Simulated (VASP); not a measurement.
Computed with PBE GGA with D3 dispersion (Becke-Johnson damping), VASP's PBE PAW potentials (set 64) (plane waves; VASP 6.6.1).

VASP ran on this input.

POSCAR:
```
ZrS2 monolayer
1
    3.6364318540    -0.0000000000     0.0000000000
   -1.8182159270     3.1492423865     0.0000000000
    0.0000000000     0.0000000000    18.6008056750
S Zr
2 1
Direct
  0.6666670000   0.3333330000   0.4230570000
  0.3333330000   0.6666670000   0.5769430000
  0.0000000000   0.0000000000   0.5000000000
```

INCAR:
```
# general
SYSTEM  = ZrS2 monolayer
PREC    = Normal
ENCUT   = 400
LREAL   = .FALSE.
LASPH   = .TRUE.

# electronic loop
EDIFF   = 1E-5
NELM    = 100
NELMIN  = 4
ALGO    = Normal
LMAXMIX = 4

# smearing
ISMEAR  = 0
SIGMA   = 0.05

# functional
GGA     = PE
IVDW    = 12

# ions
IBRION  = 2
NSW     = 50
ISIF    = 4
EDIFFG  = -0.03

# output
LWAVE   = .TRUE.
LCHARG  = .FALSE.
```

### KPOINTS
```
Regular mesh
0
G
  12 12 1
```

POTCAR, in this order: S Zr_sv (PBE.64 set). Program: vasp_std.

What VASP printed:

File OSZICAR:
```
       N       E                     dE             d eps       ncg     rms          rms(c)
DAV:   1     0.152514520916E+03    0.15251E+03   -0.99078E+03   744   0.959E+02
DAV:   2    -0.745796946622E+01   -0.15997E+03   -0.15797E+03   864   0.243E+02
DAV:   3    -0.230939519060E+02   -0.15636E+02   -0.15606E+02  1160   0.697E+01
DAV:   4    -0.234558094096E+02   -0.36186E+00   -0.36166E+00   888   0.103E+01
DAV:   5    -0.234815881754E+02   -0.25779E-01   -0.25778E-01  1016   0.184E+00    0.177E+01
DAV:   6    -0.214649606630E+02    0.20166E+01   -0.81376E+00   752   0.163E+01    0.877E+00
DAV:   7    -0.214003331465E+02    0.64628E-01   -0.76204E-01   968   0.516E+00    0.317E+00
DAV:   8    -0.214050696571E+02   -0.47365E-02   -0.72009E-02   848   0.185E+00    0.757E-01
DAV:   9    -0.214035133950E+02    0.15563E-02   -0.71241E-03   904   0.634E-01    0.390E-01
DAV:  10    -0.214026233332E+02    0.89006E-03   -0.24313E-03   840   0.336E-01    0.162E-01
DAV:  11    -0.214025284146E+02    0.94919E-04   -0.18326E-04   856   0.951E-02    0.655E-02
DAV:  12    -0.214024019865E+02    0.12643E-03   -0.34675E-04   832   0.795E-02    0.312E-02
DAV:  13    -0.214025571582E+02   -0.15517E-03   -0.33283E-05   656   0.308E-02    0.173E-02
DAV:  14    -0.214027108068E+02   -0.15365E-03   -0.99966E-05   800   0.377E-02    0.289E-02
DAV:  15    -0.214027600599E+02   -0.49253E-04   -0.56575E-06   680   0.125E-02    0.543E-03
DAV:  16    -0.214027927290E+02   -0.32669E-04   -0.12856E-05   672   0.120E-02    0.171E-02
DAV:  17    -0.214028143971E+02   -0.21668E-04   -0.77650E-07   560   0.398E-03    0.649E-03
DAV:  18    -0.214028542062E+02   -0.39809E-04   -0.31003E-06   584   0.594E-03    0.390E-03
DAV:  19    -0.214028705167E+02   -0.16311E-04   -0.89226E-07   560   0.324E-03    0.305E-03
DAV:  20    -0.214028763450E+02   -0.58283E-05   -0.25540E-07   496   0.194E-03
   1 F= -.22150414E+02 E0= -.22150414E+02  d E =-.221504E+02
       N       E                     dE             d eps       ncg     rms          rms(c)
DAV:   1    -0.214127051891E+02   -0.98347E-02   -0.78917E-01   608   0.514E+00    0.622E-01
DAV:   2    -0.214153680542E+02   -0.26629E-02   -0.37473E-02   864   0.111E+00    0.267E-01
DAV:   3    -0.214151278220E+02    0.24023E-03   -0.81013E-04   832   0.182E-01    0.191E-01
DAV:   4    -0.214150176248E+02    0.11020E-03   -0.36168E-04   808   0.125E-01    0.267E-02
DAV:   5    -0.214150079716E+02    0.96532E-05   -0.41826E-05   616   0.403E-02
   2 F= -.22161121E+02 E0= -.22161121E+02  d E =-.107073E-01
       N       E                     dE             d eps       ncg     rms          rms(c)
DAV:   1    -0.214166648691E+02   -0.16472E-02   -0.24651E-01   608   0.286E+00    0.366E-01
DAV:   2    -0.214174851953E+02   -0.82033E-03   -0.11751E-02   856   0.623E-01    0.144E-01
DAV:   3    -0.214174078495E+02    0.77346E-04   -0.24987E-04   816   0.102E-01    0.104E-01
DAV:   4    -0.214173682371E+02    0.39612E-04   -0.11786E-04   808   0.702E-02    0.153E-02
DAV:   5    -0.214173680479E+02    0.18927E-06   -0.13107E-05   384   0.228E-02
   3 F= -.22162663E+02 E0= -.22162663E+02  d E =-.122490E-01
       N       E                     dE             d eps       ncg     rms          rms(c)
DAV:   1    -0.214230702918E+02   -0.57021E-02   -0.14974E-01   608   0.293E+00    0.343E-01
DAV:   2    -0.214211351937E+02    0.19351E-02   -0.88382E-03   672   0.644E-01    0.152E-01
DAV:   3    -0.214207687978E+02    0.36640E-03   -0.68743E-04   904   0.167E-01    0.817E-02
DAV:   4    -0.214205612186E+02    0.20758E-03   -0.39215E-04   848   0.129E-01    0.245E-02
DAV:   5    -0.214205528172E+02    0.84013E-05   -0.31549E-05   632   0.350E-02
   4 F= -.22163546E+02 E0= -.22163546E+02  d E =-.883621E-03
       N       E                     dE             d eps       ncg     rms          rms(c)
DAV:   1    -0.214506964221E+02   -0.30135E-01   -0.13473E+00   608   0.880E+00    0.993E-01
DAV:   2    -0.214320296554E+02    0.18667E-01   -0.77934E-02   672   0.192E+00    0.457E-01
DAV:   3    -0.214288236311E+02    0.32060E-02   -0.63763E-03   920   0.502E-01    0.248E-01
DAV:   4    -0.214274201989E+02    0.14034E-02   -0.33309E-03   840   0.379E-01    0.770E-02
DAV:   5    -0.214274052471E+02    0.14952E-04   -0.33007E-04   816   0.110E-01    0.416E-02
DAV:   6    -0.214275947114E+02   -0.18946E-03   -0.91087E-05   640   0.561E-02    0.164E-02
DAV:   7    -0.214277932017E+02   -0.19849E-03   -0.51071E-05   736   0.328E-02    0.106E-02
DAV:   8    -0.214280393179E+02   -0.24612E-03   -0.78035E-05   752   0.367E-02    0.813E-03
DAV:   9    -0.214281629434E+02   -0.12363E-03   -0.41640E-05   760   0.226E-02    0.246E-03
DAV:  10    -0.214281907723E+02   -0.27829E-04   -0.94107E-06   648   0.107E-02    0.434E-03
DAV:  11    -0.214281937322E+02   -0.29599E-05   -0.85801E-07   536   0.362E-03
   5 F= -.22164293E+02 E0= -.22164293E+02  d E =-.163059E-02
```

### OUTCAR
```
------------------------ aborting loop because EDIFF is reached ----------------------------------------
 Edisp (eV)   -0.73610
  FORCE on cell =-STRESS in cart. coord.  units (eV):
  Direction    XX          YY          ZZ          XY          YZ          ZX
  --------------------------------------------------------------------------------------
  Total      -0.14303    -0.14303    -0.02086     0.00000    -0.00000    -0.00000
  in kB      -1.07576    -1.07576    -0.15686     0.00000    -0.00000    -0.00000
  external pressure =       -0.77 kB  Pullay stress =        0.00 kB
  volume of cell :      213.02
      direct lattice vectors                 reciprocal lattice vectors
     3.653951214  0.000000000  0.000000000     0.273676341  0.158007108  0.000000000
    -1.826975607  3.164414599  0.000000000    -0.000000000  0.316014216  0.000000000
    -0.000000000 -0.000000000 18.422865146    -0.000000000 -0.000000000  0.054280373
 POSITION                                       TOTAL-FORCE (eV/Angst)
 -----------------------------------------------------------------------------------
      1.82698      1.05480      7.75516         0.000000      0.000000     -0.008980
     -0.00000      2.10961     10.66770        -0.000000     -0.000000      0.008980
     -0.00000     -0.00000      9.21143        -0.000000      0.000000      0.000000
 -----------------------------------------------------------------------------------
    total drift:                               -0.000000      0.000000      0.000000
  FREE ENERGIE OF THE ION-ELECTRON SYSTEM (eV)
  ---------------------------------------------------
  free  energy   TOTEN  =       -22.1642931393 eV

  energy  without entropy=      -22.1642931393  energy(sigma->0) =      -22.16429314

 reached required accuracy - stopping structural energy minimisation
```
(Selected blocks of OUTCAR.)

File CONTCAR:
```
ZrS2 monolayer
   1.00000000000000
     3.6539512137886119    0.0000000000000000    0.0000000000000000
    -1.8269756068943059    3.1644145994354891    0.0000000000000000
    -0.0000000000000000   -0.0000000000000002   18.4228651457013086
  S               Zr
     2     1
Direct
     0.6666669999999968    0.3333330000000032    0.4209532207560739
     0.3333330000000032    0.6666669999999968    0.5790467792439261
     0.0000000000000000    0.0000000000000000    0.5000000000000000
```

The cell is a sheet with vacuum, built from ZrS2 (1T layered).
